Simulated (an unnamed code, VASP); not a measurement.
# Cross-check of PtS2 (1T PtS2 monolayer) between VASP and the unnamed code

Aim: how closely do two programs agree when they are given the same cell, functional and k mesh? The structure shown is the end of the unnamed-code relaxation below.

Program: the unnamed code. Level of theory: plane waves, with VASP 6.6.1 beside it; PBE. Results are calculated unless marked as measured.

## Step 1: Set-up

The cell holds 3 atoms: 1 Pt and 2 S. Its edges and angles: a = 3.574 Å, b = 3.574 Å, c = 15.780 Å, α = 90.0°, β = 90.0°, γ = 120.0°. As first built, before any earlier steps moved the atoms or strained the cell (in the runner's words): own sheet built from covalent radii; start for a relaxation. Vacuum lies along c.

## Step 2: unnamed code: relaxation, PBE

The unnamed code runs on its default PAW (the set named soft_2) files.

This run makes the geometry at which the two programs are then compared.

File input.yaml:

```yaml
crystal:
  lattice:
    - [3.5739605337, 0.0, 0.0]
    - [-1.7869802668, 3.0951406143, 0.0]
    - [0.0, 0.0, 15.78]
  atoms:
    - { symbol: Pt, position: [0.0, 0.0, 0.5] }
    - { symbol: S, position: [0.3333333333, 0.6666666667, 0.5778481535] }
    - { symbol: S, position: [0.6666666667, 0.3333333333, 0.4221518465] }
kpoints:
  mp_grid: { grid: [8, 8, 1] }
scf:
  occupations: { method: fermi_dirac, width: 0.05 }
  max_iter: 100
hamiltonian:
  xc: pbe
relax:
  adjacent_minimum: "off"
  f_tol: 0.01
  max_steps: 60
  cell: { fix: [c, alpha, beta] }
```

Started as:

```console
$ dft run input.yaml --threads 4 --pin off --max-ram 10240MiB --backend cpu --events-out ev --progress --plain --runs-dir out
```

Numbers of over 12 decimals in the logs are rounded to 6 here.

The program printed:

```text
Engine: dft, x86_64-unknown-linux-gnu
Pseudopotentials: kind: paw
Pseudopotential: Pt, paw, valence charge 18, recommended cutoff 420 eV (normal), Pt.paw
Pseudopotential: S, paw, valence charge 6, recommended cutoff 420 eV (normal), S.paw
Functional definition: PBE
  parameter kappa = 0.804
  parameter beta = 0.066725
  exchange = pbe_x(kappa = kappa, mu = beta*pi^2/3)
  correlation = pbe_c(beta = beta)
Crystal: 3 atoms, lattice volume = 174.557 Å³
Basis set: ecut = 420 eV, 3347 PW (Γ), exchange–correlation on 48×48×216 points (8 copies of the dense FFT grid, shifted against one another)
Bands: 19, of which v1, the nominal top of the filled ones, is band 15 counted from 1 (14 counted from 0)
Symmetry: 12 space group operations
Space group: P-3m1 (ITA 164), of the structure as read, at distance tolerance 5.6e-5 Å
k-points: 10 of 64
Non-local potential: Pt, projectors of the file, l = 0: 3, l = 1: 2, l = 2: 2, l = 3: 1
Non-local potential: S, projectors of the file, l = 0: 2, l = 1: 2, l = 2: 2
PAW form: soft (Blöchl's): semilocal exchange-correlation on the pseudo side does not see the compensation charge
PAW one-centre angular grid: Pt, 590 points (default); XC on 64 Gauss nodes
PAW one-centre angular grid: S, 110 points (default); XC on 64 Gauss nodes
Initial density: superposition of atomic densities (neutral atoms: chi_scale 0, normalization atom), corrected by the library's trained network
Initial wavefunctions: pseudopotential atomic-orbital guess
Functional: x = pbe(κ = 0.804, μ = 0.219515), c = pbe(β = 0.066725)
SCF iter   1: F=—  HF=-14328.251957 eV  |F-HF|=—  |Δ(HF+E_count)|=         —  Δρ=1.51e-3  dr2=2.87e-3  ethr=1.77e-3  ⟨swp⟩=8.4  Hψ=1194  notcnv=0
preconditioner: auto → none  [insulator: Δε(μ)=1.794 eV  Ē_g=9.262 eV  σ=0.050 eV  W_gap=1.00  n_scr=16 (ndim 8)  ℏωp=13.2 eV  f_vac=0.636  D(μ)=0.00/eV (n_scr^D=0)  ε∞_Penn≈3.0]
SCF iter   2: F=—  HF=-14328.252847 eV  |F-HF|=—  |Δ(HF+E_count)|=   8.90e-4  Δρ=8.30e-4  dr2=8.85e-4  ethr=9.58e-6  ⟨swp⟩=2.7  Hψ=473  notcnv=0
SCF iter   3: F=—  HF=-14328.253210 eV  |F-HF|=—  |Δ(HF+E_count)|=   3.63e-4  Δρ=6.22e-4  dr2=1.20e-3  ethr=2.95e-6  ⟨swp⟩=2.4  Hψ=329  notcnv=0
SCF iter   4: F=—  HF=-14328.253086 eV  |F-HF|=—  |Δ(HF+E_count)|=   1.23e-4  Δρ=1.73e-4  dr2=4.28e-5  ethr=2.95e-6  ⟨swp⟩=2.0  Hψ=258  notcnv=0
SCF iter   5: F=—  HF=-14328.253032 eV  |F-HF|=—  |Δ(HF+E_count)|=   5.43e-5  Δρ=4.55e-5  dr2=1.12e-6  ethr=1.43e-7  ⟨swp⟩=2.0  Hψ=288  notcnv=0
SCF iter   6: F=—  HF=-14328.253036 eV  |F-HF|=—  |Δ(HF+E_count)|=   3.98e-6  Δρ=8.36e-6  dr2=2.05e-7  ethr=3.74e-9  ⟨swp⟩=2.1  Hψ=312  notcnv=0
SCF iter   7: F=-14328.253036 eV  HF=-14328.253036 eV  |F-HF|=1.60e-9  |Δ(HF+E_count)|=   1.83e-8  Δρ=2.28e-6  dr2=6.55e-9  ethr=3.33e-10  ⟨swp⟩=5.0  Hψ=739  notcnv=0
SCF 1 converged in 7 iterations: F = -14328.253036 eV  dr2 = 6.55e-9
  greatest PAW one-centre occupation: 1.000 electrons in one spin orbital (limit 2), on the Pt atom at site 0 (counted from 0), in its partial waves of l = 0
relax step   1: F+E_penalty+E_count = -14328.25303574 eV  Δ(F+E_penalty+E_count) = +0.000e0 eV  max|allowed force component| = 8.472e-3 eV/Å  Δτ_max = 0.0000 Å  P = +0.031 GPa  Ω = 174.557 Å³  fix = [c, alpha, beta]  reactions: c +0.019 GPa  (7 SCF iters, dr2 threshold 1.00e-7 eV, accepted)
Initial density: handed on by an earlier stage of this run
Initial wavefunctions: pseudopotential atomic-orbital guess (no wavefunctions were taken with the density)
iter 1 solved again at ethr=1.66e-6 eV; its pass at ethr=3.10e-3 eV (dr2=4.99e-4 eV) is discarded
SCF iter   1: F=—  HF=-14328.253116 eV  |F-HF|=—  |Δ(HF+E_count)|=         —  Δρ=3.39e-6  dr2=1.51e-8  ethr=1.66e-6  ⟨swp⟩=3.3  Hψ=1721  notcnv=0
eigensolver tolerance schedule: the retry pair's looser diagonalisation over-reported the residual by 32965.29 of it (diagonalisation noise at an unbounded share of the residual, at the tolerance the schedule requests for it); recorded, not acted on — ethr = c·dr2/N_el stays at c = 1.0e-1
preconditioner: auto → none  [insulator: Δε(μ)=1.797 eV  Ē_g=9.243 eV  σ=0.050 eV  W_gap=1.00  n_scr=16 (ndim 8)  ℏωp=13.2 eV  f_vac=0.636  D(μ)=0.00/eV (n_scr^D=0)  ε∞_Penn≈3.0]
SCF iter   2: F=—  HF=-14328.253036 eV  |F-HF|=—  |Δ(HF+E_count)|=   8.01e-5  Δρ=1.87e-6  dr2=7.99e-9  ethr=5.05e-11  ⟨swp⟩=4.4  Hψ=596  notcnv=0
SCF iter   3: F=—  HF=-14328.253036 eV  |F-HF|=—  |Δ(HF+E_count)|=   1.60e-9  Δρ=1.14e-6  dr2=1.18e-9  ethr=2.66e-11  ⟨swp⟩=2.0  Hψ=259  notcnv=0
SCF iter   4: F=—  HF=-14328.253036 eV  |F-HF|=—  |Δ(HF+E_count)|=   1.40e-9  Δρ=1.06e-6  dr2=3.45e-9  ethr=3.94e-12  ⟨swp⟩=2.0  Hψ=299  notcnv=0  recentre
SCF iter   5: F=—  HF=-14328.253036 eV  |F-HF|=—  |Δ(HF+E_count)|=  5.88e-10  Δρ=1.95e-7  dr2=1.59e-10  ethr=3.94e-12  ⟨swp⟩=2.2  Hψ=302  notcnv=0
SCF iter   6: F=-14328.253036 eV  HF=-14328.253036 eV  |F-HF|=3.64e-12  |Δ(HF+E_count)|=  1.09e-11  Δρ=4.87e-8  dr2=1.63e-12  ethr=1.00e-12  ⟨swp⟩=6.0  Hψ=1079  notcnv=0
SCF 2 converged in 6 iterations: F = -14328.253036 eV  dr2 = 1.63e-12
relax step   2: F+E_penalty+E_count = -14328.25303574 eV  Δ(F+E_penalty+E_count) = -2.290e-9 eV  max|allowed force component| = 8.491e-3 eV/Å  Δτ_max = 0.0000 Å  P = +0.031 GPa  Ω = 174.557 Å³  fix = [c, alpha, beta]  reactions: c +0.019 GPa  stress off target by 3.73e-2 GPa on what of the cell is left free  SCF on the basis re-selected at this cell (its energy is not comparable with the rows above)  (6 SCF iters)
basis re-selected at this cell: Δ(F+E_penalty+E_count) = -2.290e-9 eV, ΔP = +0.000 GPa vs the last step (what re-selecting the basis moved, of the pressure what is left beyond the Pulay correction that the steps carried, after the strain that the cell walked since its last selection, with what the two solves' SCF thresholds leave and, on support functions, any second-order correction that the steps lacked; it is no m [...]
SCF converged after 6 iterations
Free energy (F): -14328.253036 eV
Harris-Foulkes:  -14328.253036 eV  (|F-HF|=3.64e-12)
Internal energy: -14328.253036 eV  (E = F + TS)
E sigma→0 (E₀):  -14328.253036 eV
Fermi energy:    -0.301979 eV
--- Per-component energies (eV) ---
  E_band       = -651.808703
  E_kinetic    = 848.654863
  E_local      = -14699.725966  (includes V_loc(G=0)·N_el)
  E_nonlocal   = 255.092520
  E_hartree    = 6859.196170
  E_xc         = -455.233202
  E_vxc        = -476.676867  (∫ρ·V_xc dr)
  E_paw        = -10653.786116  (= ΣΔE_a)
  E_vpaw       = -297.545837  (= ΣTr[D̂ρ^β])
  E_aug_tail   = 0.000191  (compensation charges beyond the density's cutoff)
  E_ewald      = 3517.548503
  E_smearing   = -0.000000  (= −TS)
  E_closure    = 0.000000  (closes the sum)
  Σ components = -14328.253036   (vs F -14328.253036, Δ=0.00e0)
--- Forces (eV/Å), atoms counted from 1 ---
  atom   1  Pt     0.00000000     0.00000000     0.00000000
  atom   2  S     -0.00000000    -0.00000000     0.00849080
  atom   3  S      0.00000000     0.00000000    -0.00849080
  max |Σ_I F_I| component: 4.63e-18 eV/Å
--- Stress (GPa, compression-positive) ---
        0.037282       0.000000       0.000000
        0.000000       0.037282      -0.000000
        0.000000      -0.000000       0.019166
  P = ⅓ Tr σ = 0.0312 GPa (0.312 kbar)
--- Relaxed structure (1 steps of the walk, 1 accepted, 1 SCFs on fresh bases) ---
  F+E_penalty+E_count = -14328.25303574 eV   max|allowed force component| = 8.491e-3 eV/Å   (the final SCF, on the basis selected at the relaxed cell)
  cell:  # Å, volume = 174.5569 Å³
    - [3.573961, -2.8867500317103637e-11, 0.0]
    - [-1.786980, 3.095141, 0.0]
    - [0.0, 0.0, 15.78]
  atoms:
    - { symbol: Pt, position: [0.0, 0.0, 0.5] }
    - { symbol: S, position: [0.333333, 0.666667, 0.5778481535] }
    - { symbol: S, position: [0.666667, 0.333333, 0.422152] }
```

Run time: 0.75 s. Hardware: 4 threads of Intel Xeon Platinum 8488C (Sapphire Rapids), shared host; peak memory 0.49 GiB.

## Step 3: VASP: single point, PBE

The same cell, functional, mesh and smearing now go to VASP, with its own data sets.

Lines of VASP's logs that name or quote its potential files are left out.

File INCAR:

```
SYSTEM = PtS2
PREC = Accurate
ENCUT = 500
EDIFF = 1E-06
NELM = 120
ISMEAR = -1
SIGMA = 0.05
LREAL = .FALSE.
ALGO = Normal
GGA = PE
NBANDS = 17
LASPH = .TRUE.
LORBIT = 11
LWAVE = .FALSE.
LCHARG = .FALSE.
ISIF = 2
GGA_COMPAT = .FALSE.
EFERMI = MIDGAP
```

File POSCAR:

```
PtS2
1.0
    3.5739605337      0.0000000000      0.0000000000
   -1.7869802668      3.0951406143      0.0000000000
    0.0000000000      0.0000000000     15.7800000000
Pt S
1 2
Direct
    0.0000000000      0.0000000000      0.5000000000
    0.3333333333      0.6666666667      0.5778481535
    0.6666666667      0.3333333333      0.4221518465
```

File KPOINTS:

```
Automatic mesh
0
Gamma
8 8 1
0 0 0
```

Potentials, in the order of the species: Pt and S (PBE family, release 64).

Started as:

```console
$ mpirun -np 1 vasp_std
```

The program printed:

```text
[banner, memory and clock lines left out]
running    1 mpi-ranks, on    1 nodes
 distrk:  each k-point on    1 cores,    1 groups
 distr:  one band on    1 cores,    1 groups

 POSCAR found type information on POSCAR PtS
 POSCAR found :  2 types and       3 ions
 LDA part: xc-table for (Slater+PW92), standard interpolation
 POSCAR, INCAR and KPOINTS ok, starting setup
 FFT: planning ... GRIDC
 FFT: planning ... GRID_SOFT
 FFT: planning ... GRID
 WAVECAR not read
 entering main loop
       N       E                     dE             d eps       ncg     rms          rms(c)
DAV:   1     0.147030172992E+03    0.14703E+03   -0.81455E+03   340   0.968E+02
DAV:   2    -0.393375550921E+01   -0.15096E+03   -0.14482E+03   468   0.186E+02
DAV:   3    -0.165894312559E+02   -0.12656E+02   -0.12572E+02   419   0.638E+01
DAV:   4    -0.168330564104E+02   -0.24363E+00   -0.24340E+00   462   0.980E+00
DAV:   5    -0.168389148994E+02   -0.58585E-02   -0.58575E-02   485   0.148E+00    0.171E+01
DAV:   6    -0.157235069192E+02    0.11154E+01   -0.75122E+00   399   0.255E+01    0.112E+01
DAV:   7    -0.155080510696E+02    0.21546E+00   -0.19019E+00   379   0.137E+01    0.471E+00
DAV:   8    -0.154634856373E+02    0.44565E-01   -0.12117E-01   446   0.323E+00    0.996E-01
DAV:   9    -0.154582046515E+02    0.52810E-02   -0.25550E-02   437   0.144E+00    0.258E-01
DAV:  10    -0.154584533617E+02   -0.24871E-03   -0.19481E-03   409   0.310E-01    0.243E-01
DAV:  11    -0.154586552254E+02   -0.20186E-03   -0.58807E-04   419   0.218E-01    0.184E-01
DAV:  12    -0.154587498686E+02   -0.94643E-04   -0.50225E-04   375   0.188E-01    0.275E-01
DAV:  13    -0.154586377693E+02    0.11210E-03   -0.14548E-04   400   0.653E-02    0.122E-01
DAV:  14    -0.154586241333E+02    0.13636E-04   -0.26323E-05   447   0.281E-02    0.727E-02
DAV:  15    -0.154586208543E+02    0.32790E-05   -0.28529E-06   389   0.102E-02    0.508E-02
DAV:  16    -0.154586190164E+02    0.18380E-05   -0.18319E-05   393   0.212E-02    0.270E-03
DAV:  17    -0.154586190902E+02   -0.73764E-07   -0.29157E-07   336   0.357E-03
   1 F= -.15458619E+02 E0= -.15458619E+02  d E =-.788899E-08
```

OUTCAR, selected parts (step 3):

```text
ion  position               nearest neighbor table
   1  0.000  0.000  0.500-   2 2.40   3 2.40   2 2.40   3 2.40   3 2.40   2 2.40
   2  0.333  0.667  0.578-   1 2.40   1 2.40   1 2.40
   3  0.667  0.333  0.422-   1 2.40   1 2.40   1 2.40

  LATTYP: Found a hexagonal cell.
 ALAT       =     3.5739605337
 C/A-ratio  =     4.4152697970

 Subroutine GETGRP returns: Found 12 space group operations
 (whereof 12 operations were pure point group operations)

The static configuration has the point symmetry D_3d.

 Found     10 irreducible k-points:

   k-points           NKPTS =     10   k-points in BZ     NKDIM =     10   number of bands    NBANDS=     17

   dimension x,y,z NGX =    28 NGY =   28 NGZ =  120
   dimension x,y,z NGXF=    56 NGYF=   56 NGZF=  240

   ENCUT  =  500.0 eV  36.75 Ry    6.06 a.u.   6.52  6.52 28.77*2*pi/ulx,y,z

   NELECT =      22.0000    total number of electrons

 k-points in reciprocal lattice and weights: Automatic mesh
   0.00000000  0.00000000  0.00000000       0.016
   0.12500000  0.00000000  0.00000000       0.094
   0.25000000  0.00000000  0.00000000       0.094
   0.37500000  0.00000000  0.00000000       0.094
   0.50000000  0.00000000  0.00000000       0.047
   0.12500000  0.12500000  0.00000000       0.094
   0.25000000  0.12500000  0.00000000       0.188
   0.37500000  0.12500000  0.00000000       0.188
   0.25000000  0.25000000  0.00000000       0.094
   0.37500000  0.25000000  0.00000000       0.094

 average (electrostatic) potential at core
       1 -76.6808       2 -93.6967       3 -93.6967

 E-fermi :  -1.6202

 k-point     1 :       0.0000    0.0000    0.0000
  band No.  band energies     occupation
    ...
      7      -5.3408      2.00000
      8      -3.2937      2.00000
      9      -3.1606      2.00000
     10      -2.7845      2.00000
     11      -2.7845      2.00000
     12       0.6863      0.00000
     13       0.6863      0.00000
     14       2.8555      0.00000
     15       3.3471      0.00000
     16       3.8135      0.00000
    ...

 k-point     2 :       0.1250    0.0000    0.0000
  band No.  band energies     occupation
    ...
      7      -5.4846      2.00000
      8      -3.9787      2.00000
      9      -2.8931      2.00000
     10      -2.7182      2.00000
     11      -2.5340      2.00000
     12      -0.1092      0.00000
     13       0.4609      0.00000
     14       3.2685      0.00000
     15       3.7117      0.00000
     16       4.3864      0.00000
    ...

 k-point     3 :       0.2500    0.0000    0.0000
  band No.  band energies     occupation
    ...
      7      -5.6336      2.00000
      8      -4.5082      2.00000
      9      -2.9257      2.00000
     10      -2.9173      2.00000
     11      -2.6515      2.00000
     12      -0.7336      0.00000
     13       0.2575      0.00000
     14       3.6985      0.00000
     15       4.1665      0.00000
     16       4.4857      0.00000
    ...

  Total       -0.1366255     -0.1366255     -0.0960073     -0.0000000      0.0000000     -0.0000000
  in kB       -1.2540220     -1.2540220     -0.8812063     -0.0000000      0.0000000     -0.0000000
  external PRESSURE =      -1.1297501 kB  Pullay stress =       0.0000000 kB

  energy-cutoff  :      500.00
  volume of cell :      174.56
      direct lattice vectors                 reciprocal lattice vectors
     3.573960534  0.000000000  0.000000000     0.279801635  0.161543549  0.000000000
    -1.786980267  3.095140614  0.000000000     0.000000000  0.323087098  0.000000000
     0.000000000  0.000000000 15.780000000     0.000000000  0.000000000  0.063371356

 POSITION                                       TOTAL-FORCE (eV/Angst)
 -----------------------------------------------------------------------------------
      0.00000      0.00000      7.89000         0.000000      0.000000      0.000000
     -0.00000      2.06343      9.11844        -0.000000     -0.000000     -0.028646
      1.78698      1.03171      6.66156         0.000000      0.000000      0.028646
 -----------------------------------------------------------------------------------
    total drift:                               -0.000000     -0.000000      0.000000

  FREE ENERGIE OF THE ION-ELECTRON SYSTEM (eV)
  ---------------------------------------------------
  free  energy   TOTEN  =       -15.4586190902 eV

  energy  without entropy=      -15.4586190823  energy(sigma->0) =      -15.45861909

 total charge
# of ion       s       p       d       tot
------------------------------------------
    1        0.687   0.764   7.956   9.406
    2        1.359   2.273   0.000   3.632
    3        1.359   2.273   0.000   3.632
--------------------------------------------------
tot          3.404   5.309   7.956  16.670

[... 3 further parts left out ...]
```

## Step 4: Comparison

Known differences besides the potentials themselves: the data sets hold 30 valence electrons in the unnamed code (on its default PAW (the set named soft_2) files) and 22 in VASP; the cutoff is 420 eV in the unnamed code and 500 eV in VASP; the unnamed code's pressure holds a Pulay correction, VASP's none. Total energies have different zeros and are not compared.

Both answers:

```csv
quantity,unnamed code,VASP,difference
pressure (GPa),0.03,-0.11,+0.14
gap on the k mesh (eV),1.797,1.800,-0.004
```

The largest component of a force difference here is 37 meV/Å. A gap on the mesh is an upper bound, since the band edges may lie between its points; neither run holds spin-orbit coupling, which can move the band edges of a compound of Pt. Where the cell holds vacuum, a pressure given here is an average over it and none of the material.

## Step 5: Summary of results

```
r.m.s. force difference (single point, PBE) : 18 meV/Å
```

What this shows: The r.m.s. force difference is 18 meV/Å (single point, PBE), beyond the 12 meV/Å picked in this series as the mark of a large difference. The data sets hold unlike numbers of valence electrons (30 in the unnamed code and 22 in VASP), so part of the differences may come from the potentials. What causes the difference of the single point, PBE pair stays open here. How closely two codes agree says nothing of how well the functional describes the real material.

[Lines on the potential files, build, host, timing and source positions are cut from VASP's logs without a mark.]

[Logs are printed without paths, hosts, clocks, repeated set-up lines and the standing remarks that a program may print on its own settings, such as how far it seeks lower states.]

[Hosts, paths, dates, database ids (printed as entryN), source tags and the programs' standing remarks are cut or masked in the printed files.]

[VASP runs that did not converge can be left out without a line of their own.]
